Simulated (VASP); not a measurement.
Level of theory: PBEsol GGA, VASP's PBE PAW potentials (set 64) (plane waves; VASP).

VASP ran on this input.

File POSCAR:
```
Hg3ZnTe4
1
    0.0000000000     3.2003001865     3.2003001865
    3.2003001865     0.0000000000     3.2003001865
   12.8275304966    12.8275304966    -0.0263297506
Zn Te Hg
1 4 3
Direct
  0.9980475593   0.9980475593   0.0014643305
  0.2650429368   0.2650429368   0.0512177975
  0.2534318596   0.2534318596   0.3099261053
  0.2438292199   0.2438292199   0.5671280851
  0.2347143802   0.2347143802   0.8239642148
  0.0117300380   0.0117300380   0.2412024715
  0.0010520882   0.0010520882   0.4992109338
  0.9921519180   0.9921519180   0.7558860615
```

**INCAR**
```
! general
SYSTEM  = Hg3ZnTe4
PREC    = Accurate
ENCUT   = 400
LREAL   = .FALSE.
LASPH   = .TRUE.
ICHARG  = 11

! electronic loop
EDIFF   = 1E-7
NELM    = 100
ALGO    = Normal
LMAXMIX = 6

! smearing
ISMEAR  = 0
SIGMA   = 0.05

! functional
GGA     = PS

! output
LWAVE   = .FALSE.
LCHARG  = .FALSE.
LORBIT  = 11
```

### KPOINTS
```
k-points along high-symmetry lines
12
Line-mode
Reciprocal
  0.000000   0.000000   0.000000 ! GAMMA
  0.000000   0.000000  -0.500000 ! T

  0.000000   0.000000  -0.500000 ! T
 -0.328125   0.328125  -0.500000 ! H_2

 -0.343750   0.328125  -0.187500 ! H_0
  0.000000   0.500000   0.500000 ! L

  0.000000   0.500000   0.500000 ! L
  0.000000   0.000000   0.000000 ! GAMMA

  0.000000   0.000000   0.000000 ! GAMMA
 -0.335938   0.335938   0.000000 ! S_0

 -0.335937   0.328125  -0.343750 ! S_2
 -0.500000   0.000000  -1.000000 ! F

 -0.500000   0.000000  -1.000000 ! F
  0.000000   0.000000   0.000000 ! GAMMA
```

POTCAR, in this order: Zn Te Hg (PBE.64 set). Program: vasp_std. Read from the step before: CHGCAR.

Output

OSZICAR:
```
       N       E                     dE             d eps       ncg     rms          rms(c)
DAV:   1     0.463299701925E+03    0.46330E+03   -0.27560E+04  7224   0.125E+03
DAV:   2     0.203374954656E+02   -0.44296E+03   -0.43199E+03  7941   0.321E+02
DAV:   3    -0.135155445729E+02   -0.33853E+02   -0.33436E+02  8591   0.929E+01
DAV:   4    -0.142910373634E+02   -0.77549E+00   -0.77021E+00  8422   0.134E+01
DAV:   5    -0.143062839029E+02   -0.15247E-01   -0.15239E-01  8828   0.175E+00
DAV:   6    -0.143065904377E+02   -0.30653E-03   -0.30646E-03  8481   0.250E-01
DAV:   7    -0.143066016247E+02   -0.11187E-04   -0.11186E-04  9124   0.420E-02
DAV:   8    -0.143066019199E+02   -0.29519E-06   -0.29519E-06  7862   0.660E-03
DAV:   9    -0.143066019347E+02   -0.14793E-07   -0.14865E-07  5645   0.131E-03
   1 F= -.14306602E+02 E0= -.14303365E+02  d E =-.647473E-02
```

File OUTCAR:
```
 val. band max:        2.9229516923   @ k =   0.0000   0.0000   0.0000

 cond. band min:       2.9498600268   @ k =   0.0000   0.0000  -0.1364



 k-point     1 :       0.0000    0.0000    0.0000
  band No.  band energies     occupation
      1      -9.0452      2.00000
      2      -8.7782      2.00000
      3      -8.7143      2.00000
      4      -8.3772      2.00000
      5      -4.3637      2.00000
      6      -4.3392      2.00000
      7      -4.3392      2.00000
      8      -4.2825      2.00000
      9      -4.2825      2.00000
     10      -4.2731      2.00000
     11      -4.2731      2.00000
     12      -4.2535      2.00000
     13      -4.2263      2.00000
     14      -4.2263      2.00000
     15      -4.2112      2.00000
     16      -4.1022      2.00000
     17      -4.1022      2.00000
     18      -3.8428      2.00000
     19      -3.8428      2.00000
     20      -3.8291      2.00000
     21      -3.8291      2.00000
     22      -3.8088      2.00000
     23      -3.8088      2.00000
     24      -3.6577      2.00000
     25      -2.5899      2.00000
     26      -0.6927      2.00000
     27      -0.3385      2.00000
     28       1.6265      2.00000
     29       1.6265      2.00000
     30       2.2591      2.00000
     31       2.2591      2.00000
     32       2.4286      2.00000
     33       2.4710      2.00000
     34       2.4710      2.00000
     35       2.7310      2.00000
     36       2.9229      1.22123
     37       2.9230      1.22094
     38       3.7499      0.00000
     39       3.9326      0.00000
     40       4.0882      0.00000
     41       6.9531      0.00000
     42       6.9531      0.00000
     43       7.0511      0.00000

 k-point     2 :       0.0000    0.0000   -0.0455
  band No.  band energies     occupation
      1      -9.0446      2.00000
      2      -8.7847      2.00000
      3      -8.7077      2.00000
      4      -8.3779      2.00000
      5      -4.3637      2.00000
      6      -4.3391      2.00000
...
```

The density is held fixed in this step, so its total energy and stress have no physical meaning. Unless said otherwise, spin-orbit coupling is left out, though it shifts the bands of the heavy elements here.

The two band edges printed at the top of the OUTCAR excerpt don't bound a real gap. The 72 electrons would fill 36 bands, but bands 36 and 37 touch at Γ and are both partly filled, so the gap is zero at this level. Semilocal functionals such as PBEsol tend to make gaps too small.

The structure was generated: Hg3ZnTe4 was put into an ordered model structure (R3m), which need not be its known phase. It was relaxed first.
